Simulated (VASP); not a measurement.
OSZICAR of a VASP run on O₄₇Si₂₄:

**OSZICAR**
```
...
RMM:   9    -0.564496410268E+03    0.21965E-04   -0.22748E-04   439   0.300E-02    0.112E-02
RMM:  10    -0.564496414595E+03   -0.43278E-05   -0.67906E-05   374   0.155E-02
  48 F= -.56449641E+03 E0= -.56449641E+03  d E =0.144114E+00
       N       E                     dE             d eps       ncg     rms          rms(c)
DAV:   1    -0.563716494050E+03    0.77992E+00   -0.43354E+02   450   0.512E+01    0.445E+00
RMM:   2    -0.564668123828E+03   -0.95163E+00   -0.10763E+01   450   0.739E+00    0.176E+00
RMM:   3    -0.564722382807E+03   -0.54259E-01   -0.95739E-01   450   0.233E+00    0.128E+00
RMM:   4    -0.564710774949E+03    0.11608E-01   -0.24189E-01   451   0.111E+00    0.400E-01
RMM:   5    -0.564713818041E+03   -0.30431E-02   -0.40720E-02   493   0.405E-01    0.248E-01
RMM:   6    -0.564714355971E+03   -0.53793E-03   -0.83984E-03   450   0.201E-01    0.903E-02
RMM:   7    -0.564714393083E+03   -0.37112E-04   -0.15260E-03   490   0.781E-02    0.542E-02
RMM:   8    -0.564714404530E+03   -0.11447E-04   -0.69692E-04   450   0.562E-02    0.276E-02
RMM:   9    -0.564714391333E+03    0.13197E-04   -0.95511E-05   423   0.218E-02    0.115E-02
RMM:  10    -0.564714399007E+03   -0.76743E-05   -0.84125E-05   414   0.184E-02
  49 F= -.56471440E+03 E0= -.56471440E+03  d E =-.738704E-01
       N       E                     dE             d eps       ncg     rms          rms(c)
DAV:   1    -0.564742694854E+03   -0.28304E-01   -0.53224E+00   468   0.571E+00    0.576E-01
RMM:   2    -0.564752250182E+03   -0.95553E-02   -0.11334E-01   450   0.776E-01    0.204E-01
RMM:   3    -0.564752436382E+03   -0.18620E-03   -0.93090E-03   450   0.237E-01    0.129E-01
RMM:   4    -0.564752287661E+03    0.14872E-03   -0.27841E-03   450   0.117E-01    0.335E-02
RMM:   5    -0.564752320041E+03   -0.32380E-04   -0.43882E-04   479   0.412E-02    0.219E-02
RMM:   6    -0.564752324479E+03   -0.44384E-05   -0.69582E-05   386   0.177E-02
  50 F= -.56475232E+03 E0= -.56475232E+03  d E =-.379255E-01
       N       E                     dE             d eps       ncg     rms          rms(c)
DAV:   1    -0.564739611951E+03    0.12708E-01   -0.30636E+01   450   0.137E+01    0.142E+00
RMM:   2    -0.564795370630E+03   -0.55759E-01   -0.65900E-01   450   0.187E+00    0.493E-01
RMM:   3    -0.564796391719E+03   -0.10211E-02   -0.54442E-02   450   0.572E-01    0.315E-01
RMM:   4    -0.564795495144E+03    0.89658E-03   -0.16566E-02   450   0.284E-01    0.832E-02
RMM:   5    -0.564795681719E+03   -0.18658E-03   -0.25938E-03   492   0.100E-01    0.562E-02
RMM:   6    -0.564795708899E+03   -0.27179E-04   -0.42238E-04   455   0.441E-02    0.236E-02
RMM:   7    -0.564795715538E+03   -0.66392E-05   -0.93005E-05   414   0.188E-02
  51 F= -.56479572E+03 E0= -.56479572E+03  d E =-.813165E-01
       N       E                     dE             d eps       ncg     rms          rms(c)
DAV:   1    -0.564822999117E+03   -0.27290E-01   -0.49159E+00   486   0.555E+00    0.587E-01
RMM:   2    -0.564831325395E+03   -0.83263E-02   -0.10007E-01   450   0.745E-01    0.202E-01
RMM:   3    -0.564831249046E+03    0.76349E-04   -0.83240E-03   450   0.228E-01    0.121E-01
RMM:   4    -0.564831047971E+03    0.20108E-03   -0.28724E-03   450   0.114E-01    0.320E-02
RMM:   5    -0.564831072635E+03   -0.24664E-04   -0.40752E-04   473   0.406E-02    0.205E-02
RMM:   6    -0.564831074912E+03   -0.22773E-05   -0.85146E-05   406   0.181E-02
  52 F= -.56483107E+03 E0= -.56483107E+03  d E =-.353594E-01
       N       E                     dE             d eps       ncg     rms          rms(c)
DAV:   1    -0.564834381383E+03   -0.33087E-02   -0.13814E+01   450   0.930E+00    0.990E-01
RMM:   2    -0.564857722218E+03   -0.23341E-01   -0.28035E-01   450   0.125E+00    0.339E-01
RMM:   3    -0.564857448899E+03    0.27332E-03   -0.23270E-02   450   0.382E-01    0.203E-01
RMM:   4    -0.564856868993E+03    0.57991E-03   -0.81561E-03   450   0.192E-01    0.541E-02
RMM:   5    -0.564856937192E+03   -0.68199E-04   -0.11506E-03   480   0.681E-02    0.347E-02
RMM:   6    -0.564856943610E+03   -0.64181E-05   -0.23766E-04   452   0.306E-02    0.127E-02
RMM:   7    -0.564856946127E+03   -0.25171E-05   -0.53475E-05   347   0.135E-02
  53 F= -.56485695E+03 E0= -.56485695E+03  d E =-.612306E-01
       N       E                     dE             d eps       ncg     rms          rms(c)
DAV:   1    -0.564880346500E+03   -0.23403E-01   -0.78392E+00   468   0.702E+00    0.648E-01
RMM:   2    -0.564893685469E+03   -0.13339E-01   -0.15420E-01   450   0.927E-01    0.244E-01
RMM:   3    -0.564893818422E+03   -0.13295E-03   -0.12594E-02   450   0.281E-01    0.152E-01
RMM:   4    -0.564893524104E+03    0.29432E-03   -0.40018E-03   450   0.139E-01    0.359E-02
RMM:   5    -0.564893569022E+03   -0.44917E-04   -0.61101E-04   489   0.487E-02    0.233E-02
RMM:   6    -0.564893572868E+03   -0.38459E-05   -0.97381E-05   431   0.207E-02
  54 F= -.56489357E+03 E0= -.56489357E+03  d E =-.366267E-01
       N       E                     dE             d eps       ncg     rms          rms(c)
DAV:   1    -0.564890924630E+03    0.26444E-02   -0.11890E+01   450   0.864E+00    0.798E-01
RMM:   2    -0.564911114125E+03   -0.20189E-01   -0.23325E-01   450   0.114E+00    0.301E-01
RMM:   3    -0.564911292636E+03   -0.17851E-03   -0.19057E-02   450   0.346E-01    0.188E-01
RMM:   4    -0.564910844181E+03    0.44845E-03   -0.61075E-03   450   0.171E-01    0.446E-02
RMM:   5    -0.564910911902E+03   -0.67721E-04   -0.93281E-04   490   0.599E-02    0.288E-02
RMM:   6    -0.564910917272E+03   -0.53702E-05   -0.14436E-04   445   0.254E-02    0.112E-02
RMM:   7    -0.564910918598E+03   -0.13262E-05   -0.33088E-05   307   0.112E-02
  55 F= -.56491092E+03 E0= -.56491092E+03  d E =-.539725E-01
       N       E                     dE             d eps       ncg     rms          rms(c)
DAV:   1    -0.564922443333E+03   -0.11526E-01   -0.11810E+01   468   0.865E+00    0.764E-01
RMM:   2    -0.564942856429E+03   -0.20413E-01   -0.23154E-01   450   0.113E+00    0.289E-01
RMM:   3    -0.564943174019E+03   -0.31759E-03   -0.18721E-02   450   0.342E-01    0.180E-01
RMM:   4    -0.564942762350E+03    0.41167E-03   -0.54418E-03   450   0.166E-01    0.428E-02
RMM:   5    -0.564942832443E+03   -0.70093E-04   -0.85197E-04   493   0.574E-02    0.281E-02
RMM:   6    -0.564942842467E+03   -0.10024E-04   -0.12896E-04   445   0.246E-02    0.113E-02
RMM:   7    -0.564942843648E+03   -0.11816E-05   -0.25863E-05   293   0.101E-02
  56 F= -.56494284E+03 E0= -.56494284E+03  d E =-.319251E-01
       N       E                     dE             d eps       ncg     rms          rms(c)
DAV:   1    -0.564938666640E+03    0.41758E-02   -0.70267E+00   468   0.667E+00    0.587E-01
RMM:   2    -0.564950803045E+03   -0.12136E-01   -0.13779E-01   450   0.874E-01    0.222E-01
RMM:   3    -0.564950993076E+03   -0.19003E-03   -0.11144E-02   450   0.264E-01    0.138E-01
RMM:   4    -0.564950746256E+03    0.24682E-03   -0.32421E-03   450   0.128E-01    0.330E-02
RMM:   5    -0.564950788138E+03   -0.41883E-04   -0.50850E-04   492   0.443E-02    0.217E-02
RMM:   6    -0.564950793987E+03   -0.58485E-05   -0.77276E-05   401   0.190E-02
  57 F= -.56495079E+03 E0= -.56495079E+03  d E =-.398754E-01
       N       E                     dE             d eps       ncg     rms          rms(c)
DAV:   1    -0.564963482720E+03   -0.12695E-01   -0.10463E+01   468   0.815E+00    0.616E-01
RMM:   2    -0.564981204955E+03   -0.17722E-01   -0.20002E-01   450   0.106E+00    0.251E-01
RMM:   3    -0.564981677615E+03   -0.47266E-03   -0.15887E-02   450   0.316E-01    0.167E-01
RMM:   4    -0.564981275727E+03    0.40189E-03   -0.45387E-03   450   0.153E-01    0.382E-02
RMM:   5    -0.564981333399E+03   -0.57671E-04   -0.73612E-04   492   0.531E-02    0.240E-02
RMM:   6    -0.564981338685E+03   -0.52862E-05   -0.11192E-04   440   0.225E-02    0.978E-03
RMM:   7    -0.564981338790E+03   -0.10556E-06   -0.23270E-05   285   0.944E-03
  58 F= -.56498134E+03 E0= -.56498134E+03  d E =-.305448E-01
       N       E                     dE             d eps       ncg     rms          rms(c)
DAV:   1    -0.564963746910E+03    0.17592E-01   -0.21814E+01   450   0.118E+01    0.890E-01
RMM:   2    -0.565000650243E+03   -0.36903E-01   -0.41626E-01   450   0.153E+00    0.361E-01
RMM:   3    -0.565001611152E+03   -0.96091E-03   -0.33107E-02   450   0.456E-01    0.241E-01
RMM:   4    -0.565000754420E+03    0.85673E-03   -0.94993E-03   450   0.221E-01    0.550E-02
RMM:   5    -0.565000873127E+03   -0.11871E-03   -0.15348E-03   491   0.769E-02    0.349E-02
RMM:   6    -0.565000883579E+03   -0.10451E-04   -0.23931E-04   460   0.329E-02    0.140E-02
RMM:   7    -0.565000883943E+03   -0.36413E-06   -0.50809E-05   340   0.140E-02
  59 F= -.56500088E+03 E0= -.56500088E+03  d E =-.500900E-01
       N       E                     dE             d eps       ncg     rms          rms(c)
DAV:   1    -0.565011114337E+03   -0.10231E-01   -0.88952E+00   468   0.754E+00    0.632E-01
RMM:   2    -0.565026590152E+03   -0.15476E-01   -0.17801E-01   450   0.100E+00    0.241E-01
RMM:   3    -0.565026832759E+03   -0.24261E-03   -0.14376E-02   450   0.301E-01    0.154E-01
RMM:   4    -0.565026428883E+03    0.40388E-03   -0.43971E-03   450   0.147E-01    0.369E-02
RMM:   5    -0.565026478281E+03   -0.49398E-04   -0.71014E-04   489   0.517E-02    0.237E-02
RMM:   6    -0.565026481153E+03   -0.28723E-05   -0.11021E-04   445   0.220E-02    0.940E-03
RMM:   7    -0.565026481638E+03   -0.48523E-06   -0.24424E-05   290   0.952E-03
  60 F= -.56502648E+03 E0= -.56502648E+03  d E =-.255977E-01
```

Question: Which electronic solver shows in the log?

Answer: Each ionic step opens with a blocked Davidson step (DAV) and goes on with RMM-DIIS (RMM). The INCAR had ALGO = Fast.

Question: Can the final energy be trusted as converged?

Answer: The run did not converge; its last values are not results. It stopped with EDIFF = 1E-5, NELM = 100, NSW = 60 and EDIFFG = -0.03 after 60 ionic steps (PBE GGA, plane waves, VASP's PBE PAW potentials (set 64)). The run did not end as a converged relaxation.  The cell is charged, with a uniform compensating background. The supercell is sampled at Γ alone, which is coarse: total energies, pressure and levels can be off.

The cell is a supercell of α-quartz with one oxygen vacancy, charge +2. The run is not spin-polarised, so no state with unpaired spins was tried.
